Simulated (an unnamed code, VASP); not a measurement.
# Cross-check of SiHC (SiC(111) slab, H on both faces) between VASP and the unnamed code

One calculation is typed for both programs; each brings its own data sets. How far apart do they land? Of the first pair: The structure shown is the start of the unnamed-code relaxation below; VASP solves that cell, so the two are compared at the walk's first step.

Method: plane waves, with VASP 6.6.1 beside it; PBE with D3(BJ), in the unnamed code.

### Step 1. The structure

The cell holds 150 atoms: 50 Si, 50 C and 50 H. Its edges and angles: a = 15.415 Å, b = 15.415 Å, c = 15.717 Å, α = 90.0°, β = 90.0°, γ = 60.0°. It derives from SiC (zinc-blende). As first built, before any earlier steps moved the atoms or strained the cell (in the runner's words): zinc-blende SiC (a = 4.36 A), (111) slab of 4 atomic planes, 5 x 5 surface cells, H on the broken bonds of both faces; displaced by a Gaussian of 0.02 A. Vacuum lies along c.

### Step 2. The unnamed code: relaxation, PBE with D3(BJ)

The unnamed code runs on its PAW soft_1 files.

The two programs are compared at the cell with which this relaxation starts, whose forces are those of its first step.

Contents of input.yaml:

```yaml
crystal:
  lattice:
    - [15.414927829866738, 0.0, 0.0]
    - [7.707463914933368, 13.349719098168324, 0.0]
    - [0.0, 0.0, 15.716558967083458]
  atoms:
    - { symbol: Si, position: [0.13198537605790042, 0.13219588630288565, 0.42728998761192083] }
    - { symbol: C, position: [0.20097224356449453, 0.0003000825709291629, 0.38983103138318687] }
    - { symbol: Si, position: [0.06336130779954524, 0.0671884397347617, 0.5858115708333229] }
    - { symbol: C, position: [0.13214996694388062, 0.13496281731941656, 0.5483477030711553] }
    - { symbol: Si, position: [0.13585425351812344, 0.33320037490646576, 0.4277842336001285] }
    - { symbol: C, position: [0.20032426708166734, 0.19981057536652486, 0.3868491029446271] }
    - { symbol: Si, position: [0.06827648113878096, 0.2642802351980027, 0.5890178698714117] }
    - { symbol: C, position: [0.1341489856733596, 0.33168520358169146, 0.5476056048468575] }
    - { symbol: Si, position: [0.13305228232772806, 0.5343573830084482, 0.42827543626654346] }
    - { symbol: C, position: [0.19709793793241853, 0.4028576046565183, 0.38757086893669923] }
    - { symbol: Si, position: [0.06698444909886649, 0.4677277757886677, 0.5883869437388952] }
    - { symbol: C, position: [0.13367779618707964, 0.5330852821133972, 0.5468415520077478] }
    - { symbol: Si, position: [0.13368664404083933, 0.732686923798646, 0.4280609497700464] }
    - { symbol: C, position: [0.19927281859751092, 0.5994159029627067, 0.38996904081978123] }
    - { symbol: Si, position: [0.0659586308151334, 0.6662866082772825, 0.588955241040877] }
    - { symbol: C, position: [0.133238776360732, 0.734772681767782, 0.5486411138253474] }
    - { symbol: Si, position: [0.13305717170527936, 0.933978937976912, 0.42771744595062033] }
    - { symbol: C, position: [0.20020968658813634, 0.8017951495317677, 0.3845615884522853] }
    - { symbol: Si, position: [0.0673998814421943, 0.8651718612939947, 0.5856063800332378] }
    - { symbol: C, position: [0.13162651824265684, 0.9327587396313762, 0.5481746854899767] }
    - { symbol: Si, position: [0.33401586286467866, 0.13250038035614053, 0.42630920470349504] }
    - { symbol: C, position: [0.40046346365172314, 0.998619655845312, 0.38785311214299717] }
    - { symbol: Si, position: [0.2658526026214457, 0.06658305618348838, 0.5891181054820132] }
    - { symbol: C, position: [0.3321064491514376, 0.13240696750923725, 0.5466837705422187] }
    - { symbol: Si, position: [0.33289507438665905, 0.3333928792954377, 0.42763773443539915] }
    - { symbol: C, position: [0.39952621200607835, 0.19826784074521706, 0.388448842897521] }
    - { symbol: Si, position: [0.26875486734702825, 0.2678556122151898, 0.5886723817978047] }
    - { symbol: C, position: [0.3362969184727962, 0.3326043442573217, 0.5489654938105436] }
    - { symbol: Si, position: [0.33617737594323766, 0.5311040530310192, 0.42663447482517913] }
    - { symbol: C, position: [0.39826699082888806, 0.3995598389506095, 0.3878018730502367] }
[... 114 atom lines left out ...]
    - { symbol: H, position: [0.9971095072928753, 0.4035201467541943, 0.31987166456448557] }
    - { symbol: H, position: [0.8667439022379229, 0.4637600866949789, 0.6833956003584026] }
    - { symbol: H, position: [0.0017862794956474853, 0.5983394323956251, 0.3200107687381124] }
    - { symbol: H, position: [0.8663265479175045, 0.6673078227676613, 0.680378425503195] }
    - { symbol: H, position: [0.0010910707567342514, 0.8004366104331804, 0.31924889819766256] }
    - { symbol: H, position: [0.8663335891879426, 0.8643616588357391, 0.6844388114834453] }
kpoints:
  mp_grid:
    grid: [1, 1, 1]
hamiltonian:
  xc: pbe
  dispersion: d3bj
  pseudopotentials:
    kind: paw
    xc_functional: pbe
    paw:
      folder: "./paw"
scf:
  occupations:
    method: fixed
relax:
  f_tol: 0.05
  max_steps: 60
output:
  forces: true
```

Run with:

```sh
python series.py
```

This run, without the script's others, took 37 s on 8 threads of Arm Neoverse V2, shared host.

### Step 3. VASP: single point, PBE with D3(BJ), start cell, pair 1

The same cell, functional and mesh now go to VASP, with its own data sets.

Lines of VASP's logs that name or quote its potential files are left out.

Contents of INCAR:

```
SYSTEM = SiHC
PREC = Accurate
ENCUT = 520
EDIFF = 1E-06
NELM = 120
ISMEAR = 0
SIGMA = 0.01
LREAL = Auto
ALGO = Normal
GGA = PE
IVDW = 12
NBANDS = 330
LORBIT = 11
LWAVE = .FALSE.
LCHARG = .FALSE.
ISIF = 2
LASPH = .TRUE.
GGA_COMPAT = .FALSE.
EFERMI = MIDGAP
```

Contents of POSCAR:

```
SiHC
1.0
   15.4149280000      0.0000000000      0.0000000000
    7.7074640000     13.3497190000      0.0000000000
    0.0000000000      0.0000000000     15.7165590000
Si C H
50 50 50
Direct
    0.1319819480      0.1321975391      0.4272881869
    0.0633654944      0.0671849348      0.5858088911
    0.1358545574      0.3331980246      0.4277844788
    0.0682747579      0.2642827164      0.5890156999
    0.1330510126      0.5343558168      0.4282744079
    0.0669886264      0.4677252008      0.5883857911
    0.1336834945      0.7326895795      0.4280580756
    0.0659583013      0.6662836873      0.5889584355
    0.1330571100      0.9339822059      0.4277144889
    0.0673969894      0.8651717688      0.5856052842
    0.3340192588      0.1324971709      0.4263083287
    0.2658522528      0.0665856712      0.5891175034
    0.3328972480      0.3333927853      0.4276381363
    0.2687531768      0.2678558253      0.5886721133
    0.3361759965      0.5311048120      0.4266328272
    0.2679857835      0.4652008031      0.5874822854
    0.3331765626      0.7323300213      0.4271672953
    0.2674470511      0.6649428351      0.5875140990
    0.3336859264      0.9329859303      0.4275872346
    0.2663551617      0.8673740623      0.5883857911
    0.5354993701      0.1315758032      0.4292160899
    0.4660946886      0.0639489116      0.5879213128
    0.5332157870      0.3334452208      0.4260919963
    0.4676697085      0.2666123534      0.5889011711
    0.5314154322      0.5341535653      0.4305522602
    0.4651087357      0.4676353113      0.5864833390
    0.5348334564      0.7330791008      0.4273136378
    0.4653746538      0.6660664543      0.5872786785
    0.5338754556      0.9330758198      0.4296487545
    0.4641968417      0.8653740202      0.5881249197
[... 114 atom lines left out ...]
    0.9971095407      0.4035216022      0.3198728169
    0.8667420751      0.4637625706      0.6833938650
    0.0017839311      0.5983421823      0.3200127967
    0.8663246930      0.6673099261      0.6803779377
    0.0010941245      0.8004363238      0.3192492708
    0.8663326304      0.8643627630      0.6844373504
```

Contents of KPOINTS:

```
Automatic mesh
0
Gamma
1 1 1
0 0 0
```

PAW data sets: Si, C and H (PBE family, release 64).

Run with:

```sh
export OMP_NUM_THREADS=3
mpirun -np 1 vasp_gam
```

Log:

```text
[banner, memory and clock lines left out]
running    1 mpi-ranks, on    1 nodes
[...]
Offloading initialized ...    1 GPUs detected
[...]
LDA part: xc-table for (Slater+PW92), standard interpolation
 POSCAR, INCAR and KPOINTS ok, starting setup
[...]
entering main loop
       N       E                     dE             d eps       ncg     rms          rms(c)
DAV:   1     0.371212189064E+04    0.37121E+04   -0.19329E+05   660   0.116E+03
DAV:   2    -0.440173288276E+03   -0.41523E+04   -0.39357E+04   934   0.253E+02
DAV:   3    -0.100291209684E+04   -0.56274E+03   -0.55709E+03   832   0.962E+01
DAV:   4    -0.103806737845E+04   -0.35155E+02   -0.35074E+02   960   0.269E+01
[...]
DAV:  25    -0.921123332652E+03   -0.45344E-05   -0.55099E-07   536   0.865E-04    0.606E-04
DAV:  26    -0.921123335658E+03   -0.30067E-05   -0.15522E-07   520   0.501E-04    0.304E-04
DAV:  27    -0.921123336453E+03   -0.79471E-06   -0.71160E-08   520   0.320E-04
   1 F= -.94358068E+03 E0= -.94358068E+03  d E =0.000000E+00
```

OUTCAR, selected parts (step 3):

```text
  FREE ENERGIE OF THE ION-ELECTRON SYSTEM (eV)
  ---------------------------------------------------
  free  energy   TOTEN  =      -943.5806839355 eV

  energy  without entropy=     -943.5806839355  energy(sigma->0) =     -943.58068394
```

### Step 4. Differences

Known differences besides the potentials themselves: fixed occupations in the unnamed code, narrow Gaussian smearing in VASP; the unnamed code takes its cutoff from its data sets, VASP runs at 520 eV. Total energies have different zeros and are not compared.

Forces on 10 of the 150 atoms, those with the largest forces and the largest differences (eV/Å; atoms numbered as in POSCAR):

| atom | unnamed code x, y, z | VASP x, y, z |
| --- | --- | --- |
| C51 | -0.315, -0.173, -0.151 | -0.311, -0.170, -0.122 |
| C53 | -0.128, -0.042, 1.281 | -0.123, -0.044, 1.312 |
| C57 | 0.714, 0.034, -0.275 | 0.706, 0.033, -0.247 |
| C59 | -0.344, -0.509, 3.936 | -0.349, -0.515, 3.947 |
| C81 | 0.381, 0.944, 2.005 | 0.377, 0.941, 2.028 |
| C87 | 0.676, -0.025, 2.346 | 0.679, -0.024, 2.364 |
| C89 | 0.061, 0.341, 3.072 | 0.060, 0.339, 3.094 |
| C99 | -0.251, -0.069, 3.077 | -0.253, -0.073, 3.089 |
| H109 | -0.027, -0.004, -2.708 | -0.027, -0.005, -2.726 |
| H139 | -0.073, 0.040, -2.158 | -0.073, 0.040, -2.180 |

The forces differ by 9.4 meV/Å r.m.s., which is 1.3 % of the r.m.s. force of 0.719 eV/Å (both taken over all components). Where the cell holds vacuum, a pressure given here is an average over it and none of the material.

### Step 5. The unnamed code: relaxation, PBE with D3(BJ)

This run makes the geometry at which the two programs are then compared.

The structure compared here is the end of the unnamed-code relaxation.

This is the run of step 2 again, met here at its other cell.

### Step 6. VASP: single point, PBE with D3(BJ), relaxed atoms in a fixed cell, pair 2

The same cell, functional and mesh now go to VASP, with its own data sets.

INCAR is that of step 3.

Contents of POSCAR:

```
SiHC
1.0
   15.4149280000      0.0000000000      0.0000000000
    7.7074640000     13.3497190000      0.0000000000
    0.0000000000      0.0000000000     15.7165590000
Si C H
50 50 50
Direct
    0.1334500000      0.1333500000      0.4269300000
    0.0668300000      0.0666600000      0.5864500000
    0.1334100000      0.3333700000      0.4269100000
    0.0667700000      0.2667000000      0.5863900000
    0.1334600000      0.5333400000      0.4269000000
    0.0668400000      0.4666400000      0.5864100000
    0.1334000000      0.7333800000      0.4269500000
    0.0667800000      0.6666500000      0.5864000000
    0.1334200000      0.9333500000      0.4269100000
    0.0667400000      0.8667300000      0.5864000000
    0.3334700000      0.1333500000      0.4268100000
    0.2668000000      0.0667100000      0.5864100000
    0.3334500000      0.3333600000      0.4271000000
    0.2667700000      0.2666400000      0.5864400000
    0.3334400000      0.5333700000      0.4269600000
    0.2667400000      0.4667700000      0.5864600000
    0.3334200000      0.7333600000      0.4269000000
    0.2667600000      0.6667100000      0.5863900000
    0.3334500000      0.9333700000      0.4269400000
    0.2668100000      0.8666900000      0.5863900000
    0.5334500000      0.1333900000      0.4270600000
    0.4667500000      0.0666900000      0.5863900000
    0.5334500000      0.3334300000      0.4270900000
    0.4668100000      0.2667100000      0.5865400000
    0.5334200000      0.5334100000      0.4269400000
    0.4667800000      0.4667600000      0.5864500000
    0.5334100000      0.7333900000      0.4270100000
    0.4667700000      0.6667100000      0.5864400000
    0.5334500000      0.9333700000      0.4269100000
    0.4667600000      0.8667600000      0.5864700000
[... 114 atom lines left out ...]
    0.0000700000      0.4002600000      0.3189100000
    0.8668200000      0.4664100000      0.6818000000
    0.9999900000      0.6002200000      0.3189900000
    0.8665400000      0.6667800000      0.6818800000
    0.9999800000      0.8001500000      0.3189600000
    0.8665400000      0.8668500000      0.6818800000
```

KPOINTS is that of step 3.

Log:

```text
[... set-up lines as in an earlier step ...]
 entering main loop
       N       E                     dE             d eps       ncg     rms          rms(c)
DAV:   1     0.371958027624E+04    0.37196E+04   -0.19326E+05   660   0.116E+03
DAV:   2    -0.442100950532E+03   -0.41617E+04   -0.39453E+04   934   0.253E+02
DAV:   3    -0.100467468761E+04   -0.56257E+03   -0.55702E+03   848   0.962E+01
DAV:   4    -0.103925887391E+04   -0.34584E+02   -0.34496E+02   904   0.266E+01
[...]
DAV:  24    -0.923596729579E+03   -0.10424E-04   -0.13247E-06   536   0.127E-03    0.959E-04
DAV:  25    -0.923596732145E+03   -0.25654E-05   -0.19206E-07   552   0.593E-04    0.681E-04
DAV:  26    -0.923596732796E+03   -0.65161E-06   -0.80779E-08   536   0.471E-04
   1 F= -.94611712E+03 E0= -.94611712E+03  d E =0.000000E+00
```

Hardware: 1 × NVIDIA H100 80GB HBM3 (shared with other runs) with 1 MPI rank × 3 threads of AMD EPYC 7R13 (Zen 3), shared host.

From OUTCAR (step 6):

```text
  FREE ENERGIE OF THE ION-ELECTRON SYSTEM (eV)
  ---------------------------------------------------
  free  energy   TOTEN  =      -946.1171248390 eV

  energy  without entropy=     -946.1171248390  energy(sigma->0) =     -946.11712484
```

### Step 7. Comparison

Both answers:

| quantity | unnamed code | VASP | difference |
| --- | --- | --- | --- |
| gap on the k mesh (eV) | 3.041 | 3.040 | +0.001 |

The largest component of a force difference here is 30 meV/Å. A gap on the mesh is an upper bound, since the band edges may lie between its points. Where the cell holds vacuum, a pressure given here is an average over it and none of the material.

### Step 8. Results

```yaml
r_m_s_force_difference_single_point_pbe_with_d3_bj_start_cell_pair_1: 1.3 % of the r.m.s. force
difference_in_gap_on_the_k_mesh_single_point_pbe_with_d3_bj_relaxed_atoms_in_a_fixed_cell_pair_2: 9.0e-4 eV
r_m_s_force_difference_single_point_pbe_with_d3_bj_relaxed_atoms_in_a_fixed_cell_pair_2: 9.2 meV/Å
```

The r.m.s. force difference is 9.2 meV/Å (single point, PBE with D3(BJ), relaxed atoms in a fixed cell, pair 2), within the 12 meV/Å picked in this series as the mark of a large difference. Such differences can come from data sets, numerical settings and the points named under the comparisons, not from the functional's error against experiment.

[Lines on the potential files, build, host, timing and source positions are cut from VASP's logs without a mark.]

[Logs are printed without paths, hosts, clocks, repeated set-up lines and the standing remarks that a program may print on its own settings, such as how far it seeks lower states.]

[Hosts, paths, dates, database ids (printed as entryN), source tags and the programs' standing remarks are cut or masked in the printed files.]

[VASP runs that did not converge can be left out without a line of their own.]
